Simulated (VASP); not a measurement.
# SiBr₂ClF: constrained RPA: how the levels kept from screening move one pair's Coulomb integrals

SiBr₂ClF, molecule in box, 5 atoms in the cell. PBE, constrained RPA for the effective Coulomb interaction; PAW potentials F_GW, Si_GW, Cl_GW, Br_GW (PBE set).

Room added around the molecule (Å): 8; Target states: HOMO and LUMO; Empty bands asked for: 380; Cutoff of the response function (eV): 80.

## Input

INCAR.step1:
```
SYSTEM = SiBr2ClF
ENCUT = 490
PREC = Accurate
ISMEAR = -1
SIGMA = 0.02
LASPH = .TRUE.
EDIFF = 1E-7
GGA = PE
ALGO = Normal
NELM = 150
LWAVE = .TRUE.
LCHARG = .FALSE.
```

INCAR.step2, as INCAR.step1 but for:
```
- NELM = 150
+ NELM = 40
+ NELMIN = 12
+ NBANDS = 396
+ LOPTICS = .TRUE.
```

INCAR.step3:
```
SYSTEM = SiBr2ClF
ENCUT = 490
PREC = Accurate
ISMEAR = -1
SIGMA = 0.02
LASPH = .TRUE.
GGA = PE
ALGO = CRPA
NBANDS = 396
ENCUTGW = 80
PRECFOCK = Fast
LOCALIZED_BASIS = BLOCH
LWAVE = .FALSE.
LCHARG = .FALSE.
NTARGET_STATES = 16 17
```

INCAR.step4, as INCAR.step3 but for:
```
+ NCRPA_BANDS = 16 17
```

INCAR.step5 to INCAR.step6 change the same tag again: NCRPA_BANDS = 15 16 17 18, 14 15 16 17 18 19.

KPOINTS:
```
k-points
0
Gamma
  1 1 1
```

POSCAR:
```
SiBr2ClF
1.0
   10.8900000000      0.0000000000      0.0000000000
    0.0000000000     10.7000000000      0.0000000000
    0.0000000000      0.0000000000     10.8500000000
F Si Cl Br
1 1 1 2
Direct
    0.5846235100      0.3780747600      0.6144654500
    0.5104637300      0.4730187000      0.5318295000
    0.3671395800      0.5368878500      0.6314884800
    0.4460560200      0.3737476600      0.3685115200
    0.6328604200      0.6262523400      0.4817649800
```

Commands (each step's output is kept before the next begins):
```
cat potpaw_PBE.64/F_GW/POTCAR potpaw_PBE.64/Si_GW/POTCAR potpaw_PBE.64/Cl_GW/POTCAR potpaw_PBE.64/Br_GW/POTCAR > POTCAR
cp INCAR.step1 INCAR
mpirun -np 4 vasp_std > vasp.out
cp INCAR.step2 INCAR
mpirun -np 4 vasp_std > vasp.out
cp INCAR.step3 INCAR
mpirun -np 4 vasp_std > vasp.out
rm WFULL*.tmp
cp INCAR.step4 INCAR
mpirun -np 4 vasp_std > vasp.out
rm WFULL*.tmp
cp INCAR.step5 INCAR
mpirun -np 4 vasp_std > vasp.out
rm WFULL*.tmp
cp INCAR.step6 INCAR
mpirun -np 4 vasp_std > vasp.out
```

## Result

- Smallest screened Coulomb mean in the table (eV): 5.62
- Largest (eV): 5.64

The same integrals with different levels kept from screening:

| Transitions left out of the screening | Number of target states | Screened Coulomb mean (eV) | Screened exchange between states (eV) | Bare exchange between states (eV) |
|---|---|---|---|---|
| nothing | 2 | 5.62 | 0.14 | 0.21 |
| HOMO and LUMO (bands 16 to 17) | 2 | 5.62 | 0.15 | 0.21 |
| HOMO-1 to LUMO+1 (bands 15 to 18) | 2 | 5.63 | 0.15 | 0.21 |
| HOMO-2 to LUMO+2 (bands 14 to 19) | 2 | 5.64 | 0.15 | 0.21 |

Target levels:

| Band | Energy (eV) | Occupation |
|---|---|---|
| 16 | -6.91 | 1.00 |
| 17 | -1.43 | 0.00 |

VASP 6.6.1 took 442 s on 4 cores (Intel Xeon Platinum 8259CL @ 2.50GHz (Skylake/Cascade Lake)), a shared host.
